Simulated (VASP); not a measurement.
# Be (P6_3/mmc) in VASP: notebook, part 2 of 2

VASP 6.6.1. Earlier steps stand in the parts before.

## Step 3: Single point, PBE+D3(BJ)

This run uses another cell than the first one, of 7.70 Å³/atom.

INCAR reads:

```
PREC = Accurate
ENCUT = 520
EDIFF = 1E-7
ISMEAR = -1
SIGMA = 0.1
LREAL = F
LASPH = T
NELM = 80
ALGO = Normal
ISIF = 2
LWAVE = F
LCHARG = T
GGA = PE
IVDW = 12
LELF = T
LVHAR = T
NBANDS = 15
```

KPOINTS reads:

```
regular mesh
0
Gamma
  12 12 9
```

POSCAR reads:

```
Be
1.0
    3.8400000000      0.0000000000      0.0000000000
   -1.9200000000      3.3255375505      0.0000000000
    0.0000000000      0.0000000000      3.6175196641
Be
6
Direct
    0.6666666700      0.3333333300      0.0000000000
    0.0000000000      0.0000000000      0.0000000000
    0.3333333300      0.6666666700      0.0000000000
    0.0000000000      0.6666666700      0.5000000000
    0.3333333300      0.3333333300      0.5000000000
    0.6666666700      0.0000000000      0.5000000000
```

Potentials or basis: VASP PAW PBE potentials, release 64 (Be).

The run is started by

```bash
> cat potpaw_PBE.64/Be/POTCAR > POTCAR
> mpirun -np 1 vasp_std > vasp.out
```

OUTCAR:

```text
PREC = Accurate
   ENCUT = 520
   EDIFF = 1E-7
   ISMEAR = -1
   LREAL = F
   LASPH = T
   NELM = 80
   ISIF = 2
   GGA = PE
   IVDW = 12
 IVDW          = 12

 ion  position               nearest neighbor table
   1  0.667  0.333  0.000-   6 2.22   6 2.22   4 2.22   4 2.22   5 2.22   5 2.22   3 2.22   2 2.22
                             3 2.22   2 2.22   2 2.22   3 2.22
   2  0.000  0.000  0.000-   4 2.22   5 2.22   4 2.22   5 2.22   6 2.22   6 2.22   1 2.22   3 2.22
                             3 2.22   1 2.22   1 2.22   3 2.22
   3  0.333  0.667  0.000-   4 2.22   4 2.22   6 2.22   6 2.22   5 2.22   5 2.22   1 2.22   2 2.22
                             1 2.22   2 2.22   2 2.22   1 2.22
   4  0.000  0.667  0.500-   2 2.22   2 2.22   3 2.22   3 2.22   1 2.22   1 2.22   5 2.22   6 2.22
                             6 2.22   5 2.22   6 2.22   5 2.22
   5  0.333  0.333  0.500-   2 2.22   2 2.22   3 2.22   3 2.22   1 2.22   1 2.22   4 2.22   6 2.22
                             6 2.22   6 2.22   4 2.22   4 2.22
   6  0.667  0.000  0.500-   1 2.22   1 2.22   2 2.22   2 2.22   3 2.22   3 2.22   4 2.22   5 2.22
                             4 2.22   5 2.22   5 2.22   4 2.22
[... 7 lines left out ...]
 A1 = (   3.8400000000,   0.0000000000,   0.0000000000)
 A2 = (  -1.9200000000,   3.3255375505,   0.0000000000)
 A3 = (   0.0000000000,   0.0000000000,   3.6175196641)

[... 627 lines left out ...]
      7       9.0836      0.00000
      8       9.9915      0.00000
      9      10.8011      0.00000
     10      11.1769      0.00000
     11      12.1653      0.00000
     12      14.0893      0.00000
     13      14.8495      0.00000
     14      15.7500      0.00000
     15      18.8066      0.00000

 [... further k-points ...]

------------------------ aborting loop because EDIFF is reached ----------------------------------------

 Edisp (eV)   -2.18987

 E8    (eV) :    -0.7588

  FORCE on cell =-STRESS in cart. coord.  units (eV):
  Direction    XX          YY          ZZ          XY          YZ          ZX
  --------------------------------------------------------------------------------------
  -------------------------------------------------------------------------------------
  Total      -0.03303    -0.03303    -3.82502    -0.00000     0.00000     0.00000
  in kB      -1.14567    -1.14567  -132.65999    -0.00000     0.00000     0.00000
  external pressure =      -44.98 kB  Pullay stress =        0.00 kB

 VOLUME and BASIS-vectors are now :
 -----------------------------------------------------------------------------
  energy-cutoff  :      520.00
  volume of cell :       46.20
      direct lattice vectors                 reciprocal lattice vectors
     3.840000000  0.000000000  0.000000000     0.260416667  0.150351633  0.000000000
    -1.920000000  3.325537550  0.000000000     0.000000000  0.300703265  0.000000000
     0.000000000  0.000000000  3.617519664     0.000000000  0.000000000  0.276432499

 POSITION                                       TOTAL-FORCE (eV/Angst)
 -----------------------------------------------------------------------------------
      1.92000      1.10851      0.00000        -0.000000      0.000000      0.000000
      0.00000      0.00000      0.00000         0.000000     -0.000000      0.000000
     -0.00000      2.21703      0.00000        -0.000000      0.000000      0.000000
     -1.28000      2.21703      1.80876         0.000000      0.000000     -0.000000
      0.64000      1.10851      1.80876        -0.000000      0.000000     -0.000000
      2.56000      0.00000      1.80876         0.000000     -0.000000     -0.000000
 -----------------------------------------------------------------------------------
    total drift:                                0.000000     -0.000000      0.000000

  FREE ENERGIE OF THE ION-ELECTRON SYSTEM (eV)
  ---------------------------------------------------
  free  energy   TOTEN  =       -24.7410307887 eV

  energy  without entropy=      -24.7299399401  energy(sigma->0) =      -24.73548536
```

stdout:

```text
POSCAR found type information on POSCAR Be
 POSCAR found :  1 types and       6 ions
 scaLAPACK will be used
 LDA part: xc-table for (Slater+PW92), standard interpolation
 POSCAR, INCAR and KPOINTS ok, starting setup
 FFT: planning ... GRIDC
 FFT: planning ... GRID_SOFT
 FFT: planning ... GRID
 WAVECAR not read
 entering main loop
```

It took 63 s on 1 thread of Intel Xeon Platinum 8259CL at 2.50GHz (Skylake/Cascade Lake), shared host; peak memory 0.2 GiB.

What came out:

| Quantity | Value |
| --- | --- |
| Free energy | -24.7410 eV |
| Pressure | -4.5 GPa |
| Band gap on the k mesh | zero (bands 6 and 7 overlap by 1.82 eV) |
| Dispersion energy per atom | -0.365 eV |

Caveat: the cell stands under tension.
